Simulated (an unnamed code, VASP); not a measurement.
# Cross-check of GaSi2P between VASP and the unnamed code, part 2 of 2

One calculation is typed for both programs; each brings its own data sets. How far apart do they land? The cell is generated by rule, not measured, and may not be a known phase. The cell is taken from a series of runs on this material, whose earlier steps may have relaxed, scaled, displaced or heated it; both programs get it as it stands. Other levels of theory on this material are compared in a session of their own.

VASP 6.6.1 and the unnamed code.

So far: The starting structure; the unnamed code: single point, PBEsol, spin-orbit coupling.

## 3. VASP: single point, PBEsol, spin-orbit coupling

Level of this step: PBEsol, spin-orbit coupling; plane waves and PAW (Ga_d, P, Si); invented cell (VASP).

The same cell, functional, mesh and smearing now go to VASP, with its own data sets.

Lines of VASP's logs that name or quote its potential files are left out.

INCAR reads:

```
SYSTEM = GaSi2P
PREC = Accurate
ENCUT = 500
EDIFF = 1E-06
NELM = 200
ISMEAR = -1
SIGMA = 0.02
LREAL = .FALSE.
ALGO = Normal
GGA = PS
LNONCOLLINEAR = .TRUE.
MAGMOM = 0 0 0 0 0 0 0 0 0 0 0 0 0 0 0 0 0 0 0 0 0 0 0 0
NBANDS = 68
GGA_COMPAT = .FALSE.
LASPH = .TRUE.
LSORBIT = .TRUE.
LORBIT = 11
LWAVE = .FALSE.
LCHARG = .FALSE.
ISIF = 2
EFERMI = MIDGAP
KPAR = 4
```

POSCAR reads:

```
GaSi2P
1.0
    3.8421518345      0.0000000000      0.0000000000
    0.0000000000      5.4375237944     -0.0000027723
    0.0000000000     -0.0000039206      7.6837636921
Ga P Si
2 2 4
Direct
    0.0000000000      0.0105497135      0.1195673502
    0.5000000000      0.5105497134      0.3815072346
    0.5000000000      0.2658580672      0.1263064031
    0.0000000000      0.7658580671      0.3747681818
    0.0000000000      0.9875651315      0.6251883652
    0.5000000000      0.2360270878      0.6275198552
    0.5000000000      0.4875651315      0.8758862196
    0.0000000000      0.7360270878      0.8735547296
```

KPOINTS reads:

```
Automatic mesh
0
Gamma
6 4 4
0 0 0
```

Potentials, in the order of the species: Ga_d, P and Si (PBE family, release 64).

Started as:

```sh
$ mpirun -np 4 vasp_ncl
```

Numbers of over 12 decimals in the logs are rounded to 6 here.

What it wrote:

```text
[banner, memory and clock lines left out]
running    4 mpi-ranks, on    1 nodes
 distrk:  each k-point on    1 cores,    4 groups
 distr:  one band on    1 cores,    1 groups

 POSCAR found type information on POSCAR GaP Si
 POSCAR found :  3 types and       8 ions
|                                                                             |
|               ----> ADVICE to this user running VASP <----                  |
|                                                                             |
|     You enforced a specific xc type in the INCAR file but a different       |
|     [... a line on the potential file left out ...]
|     I HOPE YOU KNOW WHAT YOU ARE DOING!                                     |
|                                                                             |

 LDA part: xc-table for (Slater+PW92), standard interpolation
 POSCAR, INCAR and KPOINTS ok, starting setup
 FFT: planning ... GRIDC
 FFT: planning ... GRID_SOFT
 FFT: planning ... GRID
 WAVECAR not read
 entering main loop
       N       E                     dE             d eps       ncg     rms          rms(c)
DAV:   1     0.429978436204E+03    0.42998E+03   -0.20751E+04  7116   0.178E+03
DAV:   2     0.346171744129E+02   -0.39536E+03   -0.37528E+03  7328   0.512E+02
DAV:   3    -0.378040082072E+02   -0.72421E+02   -0.68661E+02  7672   0.159E+02
DAV:   4    -0.433728226781E+02   -0.55688E+01   -0.54948E+01  8576   0.440E+01
DAV:   5    -0.435865798226E+02   -0.21376E+00   -0.21302E+00  9560   0.849E+00    0.936E+00
DAV:   6    -0.428464908677E+02    0.74009E+00   -0.93279E-01  9836   0.123E+01    0.555E+00
DAV:   7    -0.426335375328E+02    0.21295E+00   -0.79407E-01  7784   0.443E+00    0.104E+00
DAV:   8    -0.426332991469E+02    0.23839E-03   -0.13067E-01  8576   0.398E+00    0.435E-01
DAV:   9    -0.426335528216E+02   -0.25367E-03   -0.86494E-03  8564   0.826E-01    0.220E-01
DAV:  10    -0.426336654728E+02   -0.11265E-03   -0.16501E-03  8896   0.326E-01    0.947E-02
DAV:  11    -0.426337464389E+02   -0.80966E-04   -0.57509E-04  8428   0.305E-01    0.445E-02
DAV:  12    -0.426337759359E+02   -0.29497E-04   -0.77933E-05  7308   0.975E-02    0.184E-02
DAV:  13    -0.426337807288E+02   -0.47929E-05   -0.20933E-05  9248   0.314E-02    0.742E-03
DAV:  14    -0.426337811931E+02   -0.46425E-06   -0.21964E-06  6576   0.119E-02
   1 F= -.42633781E+02 E0= -.42633781E+02  d E =-.714684E-10  mag=    -0.0000    -0.0000     0.0000
```

Hardware: 4 MPI ranks of Intel Xeon Platinum 8488C (Sapphire Rapids), shared host.

OUTCAR, selected parts (step 3):

```text
ion  position               nearest neighbor table
   1  0.000  0.011  0.120-   4 2.37   3 2.37   3 2.37   8 2.41
   2  0.500  0.511  0.382-   3 2.37   4 2.37   4 2.37   6 2.41
   3  0.500  0.266  0.126-   7 2.27   2 2.37   1 2.37   1 2.37
   4  0.000  0.766  0.375-   5 2.27   1 2.37   2 2.37   2 2.37
   5  0.000  0.988  0.625-   4 2.27   8 2.35   6 2.35   6 2.35
   6  0.500  0.236  0.628-   7 2.35   5 2.35   5 2.35   2 2.41
   7  0.500  0.488  0.876-   3 2.27   6 2.35   8 2.35   8 2.35
   8  0.000  0.736  0.874-   5 2.35   7 2.35   7 2.35   1 2.41

  LATTYP: Found a simple orthorhombic cell.
 ALAT       =     3.8421518345
 B/A-ratio  =     1.4152287647
 C/A-ratio  =     1.9998594598

 Subroutine GETGRP returns: Found  4 space group operations
 (whereof  2 operations were pure point group operations)

The static configuration has the point symmetry C_1h.
 The point group associated with its full space group is C_2v.

 Found     48 irreducible k-points:

   k-points           NKPTS =     48   k-points in BZ     NKDIM =     48   number of bands    NBANDS=     68

   dimension x,y,z NGX =    28 NGY =   40 NGZ =   56
   dimension x,y,z NGXF=    56 NGYF=   80 NGZF=  112

   ENCUT  =  500.0 eV  36.75 Ry    6.06 a.u.   7.01  9.91 14.01*2*pi/ulx,y,z

   NELECT =      52.0000    total number of electrons

 k-points in reciprocal lattice and weights: Automatic mesh
   0.00000000  0.00000000  0.00000000       0.010
   0.16666667  0.00000000  0.00000000       0.021
   0.33333333  0.00000000  0.00000000       0.021
   0.50000000  0.00000000  0.00000000       0.010
   0.00000000  0.25000000  0.00000000       0.010
   0.00000000 -0.25000000  0.00000000       0.010
   0.16666667  0.25000000  0.00000000       0.021
  -0.16666667 -0.25000000  0.00000000       0.021
   0.33333333  0.25000000  0.00000000       0.021
[...]
0.33333333  0.50000000  0.50000000       0.021
   0.50000000  0.50000000  0.50000000       0.010

 average (electrostatic) potential at core
       1 -64.5975       2 -64.5975       3 -83.0459       4 -83.0459       5 -83.6713
       6 -83.3220       7 -83.6713       8 -83.3220

 E-fermi :   5.7454

 k-point     1 :       0.0000    0.0000    0.0000
  band No.  band energies     occupation
    ...
     48       5.1882      1.00000
     49       5.2952      1.00000
     50       5.2952      1.00000
     51       5.3416      1.00000
     52       5.3416      1.00000
     53       6.1722      0.00000
     54       6.1722      0.00000
     55       6.3130      0.00000
     56       6.3130      0.00000
     57       7.4138      0.00000
    ...

 k-point     2 :       0.1667    0.0000    0.0000
  band No.  band energies     occupation
    ...
     48       3.7018      1.00000
     49       4.5216      1.00000
     50       4.5347      1.00000
     51       5.1044      1.00000
     52       5.1053      1.00000
     53       6.4593      0.00000
     54       6.4606      0.00000
     55       7.7803      0.00000
     56       7.7873      0.00000
     57       7.9471      0.00000
    ...

 k-point     3 :       0.3333    0.0000    0.0000
  band No.  band energies     occupation
    ...
     48       3.0119      1.00000
     49       3.4497      1.00000
     50       3.4543      1.00000
     51       4.7681      1.00000
     52       4.7686      1.00000
     53       6.6640      0.00000
     54       6.6649      0.00000
     55       6.6779      0.00000
     56       6.6886      0.00000
     57       7.1487      0.00000
    ...

  Total        0.0240238      0.0031851     -0.0179220      0.0000000      0.0000000      0.0000000
  in kB        0.2397738      0.0317891     -0.1788743      0.0000000      0.0000001      0.0000000
  external PRESSURE =       0.0308962 kB  Pullay stress =       0.0000000 kB

  energy-cutoff  :      500.00
  volume of cell :      160.53
      direct lattice vectors                 reciprocal lattice vectors
     3.842151835  0.000000000  0.000000000     0.260270818  0.000000000  0.000000000
     0.000000000  5.437523794 -0.000002772     0.000000000  0.183907241  0.000000094
     0.000000000 -0.000003921  7.683763692     0.000000000  0.000000066  0.130144554

 POSITION                                       TOTAL-FORCE (eV/Angst)
 -----------------------------------------------------------------------------------
      0.00000      0.05736      0.91873         0.000000      0.000520     -0.001720
      1.92108      2.77612      2.93141         0.000000      0.000520      0.001720
      1.92108      1.44561      0.97051         0.000000     -0.004571      0.008873
      0.00000      4.16437      2.87963         0.000000     -0.004571     -0.008873
      0.00000      5.36991      4.80380         0.000000     -0.004114     -0.005240
      1.92108      1.28340      4.82171         0.000000      0.008165     -0.010172
      1.92108      2.65114      6.73010         0.000000     -0.004114      0.005240
      0.00000      4.00216      6.71219         0.000000      0.008165      0.010172
 -----------------------------------------------------------------------------------
    total drift:                                0.000000      0.001208      0.000065

  FREE ENERGIE OF THE ION-ELECTRON SYSTEM (eV)
  ---------------------------------------------------
  free  energy   TOTEN  =       -42.6337811931 eV

  energy  without entropy=      -42.6337811930  energy(sigma->0) =      -42.63378119

 Spin-Orbit-Coupling matrix elements
 Ion:    1  E_soc:     -0.0120157
 Ion:    2  E_soc:     -0.0120157
 Ion:    3  E_soc:     -0.0008585
 Ion:    4  E_soc:     -0.0008585
 Ion:    5  E_soc:     -0.0003231
 Ion:    6  E_soc:     -0.0003312
 Ion:    7  E_soc:     -0.0003231
 Ion:    8  E_soc:     -0.0003312

 total charge
# of ion       s       p       d       tot
------------------------------------------
    1        0.882   0.861   9.996  11.740
    2        0.882   0.861   9.996  11.740
    3        1.019   1.507   0.000   2.526
    4        1.019   1.507   0.000   2.526
    5        0.750   0.920   0.000   1.670
    6        0.755   0.943   0.000   1.698
    7        0.750   0.920   0.000   1.670
    8        0.755   0.943   0.000   1.698
--------------------------------------------------
tot          6.811   8.464  19.993  35.267

 magnetization (x)
# of ion       s       p       d       tot
------------------------------------------
    1       -0.000  -0.000  -0.000  -0.000
    2        0.000   0.000   0.000   0.000
    3        0.000   0.000   0.000   0.000
    4       -0.000  -0.000   0.000  -0.000
    5       -0.000   0.000   0.000  -0.000
    6        0.000   0.000   0.000   0.000
    7        0.000  -0.000   0.000   0.000
    8       -0.000  -0.000   0.000  -0.000
--------------------------------------------------
tot          0.000   0.000   0.000   0.000

 magnetization (y)
# of ion       s       p       d       tot
------------------------------------------
    1        0.000   0.000   0.000   0.000
    2        0.000   0.000   0.000   0.000
    3        0.000   0.000   0.000   0.000
    4        0.000   0.000   0.000   0.000
    5        0.000   0.000   0.000   0.000
    6        0.000   0.000   0.000   0.000
    7        0.000   0.000   0.000   0.000
    8        0.000   0.000   0.000   0.000
--------------------------------------------------
tot          0.000   0.000   0.000   0.000

 magnetization (z)
# of ion       s       p       d       tot
------------------------------------------
    1        0.000   0.000   0.000   0.000
    2        0.000   0.000   0.000   0.000
    3        0.000   0.000   0.000   0.000
    4        0.000   0.000   0.000   0.000
    5        0.000   0.000   0.000   0.000
    6        0.000   0.000   0.000   0.000
    7        0.000   0.000   0.000   0.000
    8        0.000   0.000   0.000   0.000
--------------------------------------------------
tot          0.000   0.000   0.000   0.000

[... 3 further parts left out ...]
```

The run ends at a pressure of 0.00 GPa, with forces up to 0.013 eV/Å.

## 4. Differences

Known differences besides the potentials themselves: spin-orbit coupling enters by fully relativistic files in the unnamed code and inside the spheres in VASP; the cutoff is 420 eV in the unnamed code and 500 eV in VASP; the unnamed code makes its cores anew for this functional, VASP keeps those of its PBE data sets. Total energies have different zeros and are not compared.

Compared:

```csv
quantity,unnamed code,VASP,difference
pressure (GPa),0.00,0.00,-0.01
gap on the k mesh (eV),0.810,0.808,+0.002
```

The largest component of a force difference here is 9 meV/Å. A gap on the mesh is an upper bound, since the band edges may lie between its points.

## 5. What came out

```
difference in gap on the k mesh (single point, PBEsol, spin-orbit coupling) : 0.0023 eV
```

In words: The difference in gap on the k mesh is 0.0023 eV (single point, PBEsol, spin-orbit coupling), within the 0.08 eV picked in this series as the mark of a large difference. 5 further pairs of this series are not shown here. Such differences can come from data sets, numerical settings and the points named under the comparisons, not from the functional's error against experiment.

[Lines on the potential files, build, host, timing and source positions are cut from VASP's logs without a mark.]

[Logs are printed without paths, hosts, clocks, repeated set-up lines and the standing remarks that a program may print on its own settings, such as how far it seeks lower states.]

[Hosts, paths, dates, database ids (printed as entryN), source tags and the programs' standing remarks are cut or masked in the printed files.]

[VASP runs that did not converge can be left out without a line of their own.]
